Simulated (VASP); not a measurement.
Level of theory: PBEsol GGA, VASP's PBE PAW potentials (set 64) (plane waves; VASP).

Input for VASP

### INCAR
```
! general
SYSTEM   = Li4MoO5
PREC     = Accurate
ENCUT    = 520
LREAL    = .FALSE.
LASPH    = .TRUE.

! electronic loop
EDIFF    = 1E-7
NELM     = 100
ALGO     = Normal
LMAXMIX  = 4

! smearing
ISMEAR   = 0
SIGMA    = 0.01

! functional
GGA      = PS

! ions
ISIF     = 2

! output
LWAVE    = .FALSE.
LCHARG   = .FALSE.

! other
LCALCPOL = .TRUE.
DIPOL    = 0.123 0.137 0.151
```

File KPOINTS:
```
Automatic mesh
0
Gamma
7 7 7
0 0 0
```

POSCAR:
```
Li4MoO5
1
   -3.2335060692     3.2335060635     2.0959560170
    3.2335060692    -3.2335060635     2.0959560170
    3.2335060635     3.2335060692    -2.0959560170
Li Mo O
4 1 5
Direct
  0.8133932357   0.5992522454   0.4110980095
  0.5992522454   0.1881542359   0.7858590097
  0.1881542359   0.4022952262   0.5889019905
  0.4022952262   0.8133932357   0.2141409903
  0.0340810363   0.0340810363   0.0000000000
  0.2633934824   0.0779764561   0.3632943402
  0.0779764561   0.7146821159   0.8145829738
  0.7146821159   0.9000991421   0.6367056598
  0.9000991421   0.2633934824   0.1854170262
  0.4883028239   0.4883028239   0.0000000000
```

POTCAR, in this order: Li_sv Mo_sv O (PBE.64 set). Program: vasp_std.

What VASP printed:

### OSZICAR
```
       N       E                     dE             d eps       ncg     rms          rms(c)
DAV:   1     0.512719193543E+03    0.51272E+03   -0.30097E+04  3536   0.179E+03
DAV:   2    -0.393000612879E+02   -0.55202E+03   -0.53850E+03  4218   0.483E+02
DAV:   3    -0.783893942609E+02   -0.39089E+02   -0.38978E+02  4978   0.117E+02
DAV:   4    -0.812911651873E+02   -0.29018E+01   -0.28935E+01  5704   0.265E+01
DAV:   5    -0.814496991973E+02   -0.15853E+00   -0.15852E+00  4844   0.436E+00    0.608E+01
DAV:   6    -0.680888694135E+02    0.13361E+02   -0.76350E+01  3986   0.530E+01    0.110E+01
DAV:   7    -0.675456465537E+02    0.54322E+00   -0.14166E+01  4054   0.239E+01    0.139E+01
DAV:   8    -0.671334661434E+02    0.41218E+00   -0.16274E+00  4160   0.907E+00    0.189E+00
DAV:   9    -0.671306084643E+02    0.28577E-02   -0.13863E-01  5360   0.203E+00    0.113E+00
DAV:  10    -0.671263183791E+02    0.42901E-02   -0.22589E-02  4054   0.123E+00    0.222E-01
DAV:  11    -0.671263714818E+02   -0.53103E-04   -0.43141E-03  4716   0.385E-01    0.899E-02
DAV:  12    -0.671263222054E+02    0.49276E-04   -0.35531E-04  4424   0.118E-01    0.481E-02
DAV:  13    -0.671263115451E+02    0.10660E-04   -0.15995E-04  4036   0.921E-02    0.199E-02
DAV:  14    -0.671263109352E+02    0.61000E-06   -0.18288E-05  5124   0.271E-02    0.507E-03
DAV:  15    -0.671263109633E+02   -0.28137E-07   -0.18168E-06  4056   0.798E-03    0.203E-03
DAV:  16    -0.671263110665E+02   -0.10317E-06   -0.27865E-07  2768   0.363E-03    0.443E-04
DAV:  17    -0.671263110419E+02    0.24599E-07   -0.43324E-08  2052   0.146E-03
   1 F= -.67126311E+02 E0= -.67126311E+02  d E =-.620604E-31
```

### OUTCAR
```
------------------------ aborting loop because EDIFF is reached ----------------------------------------
  FORCE on cell =-STRESS in cart. coord.  units (eV):
  Direction    XX          YY          ZZ          XY          YZ          ZX
  --------------------------------------------------------------------------------------
  Total        0.6876357      0.6876357     -2.9507115     -0.0000000     -0.0000000     -0.0000000
  in kB       12.5683854     12.5683854    -53.9321597     -0.0000007     -0.0000000     -0.0000000
  external PRESSURE =      -9.5984630 kB  Pullay stress =       0.0000000 kB
  volume of cell :       87.66
      direct lattice vectors                 reciprocal lattice vectors
    -3.233506069  3.233506064  2.095956017    -0.000000000  0.154630914  0.238554624
     3.233506069 -3.233506064  2.095956017     0.154630914  0.000000000  0.238554624
     3.233506064  3.233506069 -2.095956017     0.154630914  0.154630915  0.000000000
 POSITION                                       TOTAL-FORCE (eV/Angst)
 -----------------------------------------------------------------------------------
      0.63686      2.02171      2.09920        -0.030757     -0.106006     -0.019296
      1.21179      3.87037      0.00324         0.106006     -0.030757     -0.019296
      2.59664      1.21179      0.00324         0.030757      0.106006     -0.019296
      2.02171     -0.63686      2.09920        -0.106006      0.030757     -0.019296
      0.00000      0.00000      0.14286         0.000000     -0.000000      1.470040
      0.57517      1.77426     -0.04595         0.061264      0.229925     -0.133970
      4.69275      0.57517     -0.04595        -0.229925      0.061264     -0.133970
      2.65834      1.45924      2.05000        -0.061264     -0.229925     -0.133970
     -1.45924      2.65834      2.05000         0.229925     -0.061264     -0.133970
      0.00000      0.00000      2.04692        -0.000000     -0.000000     -0.856976
 -----------------------------------------------------------------------------------
    total drift:                               -0.000002     -0.000002     -0.000839
  FREE ENERGIE OF THE ION-ELECTRON SYSTEM (eV)
  ---------------------------------------------------
  free  energy   TOTEN  =       -67.1263110419 eV

  energy  without entropy=      -67.1263110419  energy(sigma->0) =      -67.12631104

            Ionic dipole moment: p[ion]=(    -0.77604     4.29410    -5.86388 ) |e| Angst

 Total electronic dipole moment: p[elc]=(    -0.00000    -0.00000     1.07889 ) |e| Angst
```
(Selected blocks of OUTCAR.)

The structure comes from a computed database's Li4MoO5 entry (I4); how it stands against other phases isn't given here. It was relaxed first, and its atoms were then moved 0.3 of the way towards a centrosymmetric arrangement, as one point on a path for the polarization. So this isn't the equilibrium structure, and the large forces on Mo and O are expected.
